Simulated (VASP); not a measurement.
These are PBE GGA, VASP's PBE PAW potentials (set 64) (plane waves; VASP 6.6.1) values and carry that method's errors.

Input for VASP

### INCAR
```
ALGO = Normal
DIPOL = 0.5 0.5 0.5
EDIFF = 1E-6
ENCUT = 400
GGA = PE
IDIPOL = 3
ISMEAR = 1
ISPIN = 2
LASPH = .TRUE.
LCHARG = .FALSE.
LDIPOL = .TRUE.
LMAXMIX = 4
LORBIT = 11
LREAL = Auto
LVHAR = .TRUE.
LWAVE = .FALSE.
MAGMOM = 3.0 3.0 3.0 3.0 3.0 3.0 3.0 0.7 0.7 0.7 0.7 0.7 0.7 0.7 0.7 0.7 0.7 0.7 0.7 0.7 0.7 0.7 0.7 0.7 0.7 0.7 0.7 0.7
NELM = 100
NELMIN = 4
PREC = Normal
SIGMA = 0.1
SYSTEM = Ni3Fe(111) slab
```

### POSCAR
```
Ni3Fe(111) slab
1
    5.0112704184     0.0000000000     0.0000000000
   -2.5056352092     4.3398873212     0.0000000000
    0.0000000000     0.0000000000    29.2934478694
Fe Ni
7 21
Direct
  0.0000000000   1.0000000000   0.2917054631
  0.3333330000   0.6666670000   0.3582800772
  0.6666670000   0.3333330000   0.4302768450
  0.0000000000   1.0000000000   0.5000000000
  0.3333330000   0.6666670000   0.5697231550
  0.6666670000   0.3333330000   0.6417199228
  0.0000000000   1.0000000000   0.7082945369
  0.4987163363   0.5012836637   0.2911972760
  0.4987163363   0.9974326726   0.2911972760
  0.0025673274   0.5012836637   0.2911972760
  0.8329522347   0.1670477653   0.3602769930
  0.8329522347   0.6659054694   0.3602769930
  0.3340945306   0.1670477653   0.3602769930
  0.1667985977   0.8332014023   0.4299124926
  0.1667985977   0.3335961956   0.4299124926
  0.6664038044   0.8332014023   0.4299124926
  0.5000000000   0.5000000000   0.5000000000
  0.5000000000   1.0000000000   0.5000000000
  0.0000000000   0.5000000000   0.5000000000
  0.8332014023   0.1667985977   0.5700875074
  0.8332014023   0.6664038044   0.5700875074
  0.3335961956   0.1667985977   0.5700875074
  0.1670477653   0.8329522347   0.6397230070
  0.1670477653   0.3340945306   0.6397230070
  0.6659054694   0.8329522347   0.6397230070
  0.5012836637   0.4987163363   0.7088027240
  0.5012836637   0.0025673274   0.7088027240
  0.9974326726   0.4987163363   0.7088027240
```

**KPOINTS**
```
Automatic mesh
0
Gamma
7 7 1
0 0 0
```

POTCAR, in this order: Fe Ni (PBE.64 set). Program: vasp_std. Read from the step before: WAVECAR.

Q: What will the output report for the number of irreducible k-points (NKPTS), largest plane-wave count, number of space-group operations, FFT grid (NGX, NGY, NGZ)?

A: 
```yaml
number of irreducible k-points (NKPTS): 8
largest_plane_wave_count: 11597
number_of_space_group_operations: 12
FFT grid (NGX, NGY, NGZ): 28 × 28 × 144
```

The cell is a thin slab with vacuum, built from Ni3Fe (L1_2): (111) face.
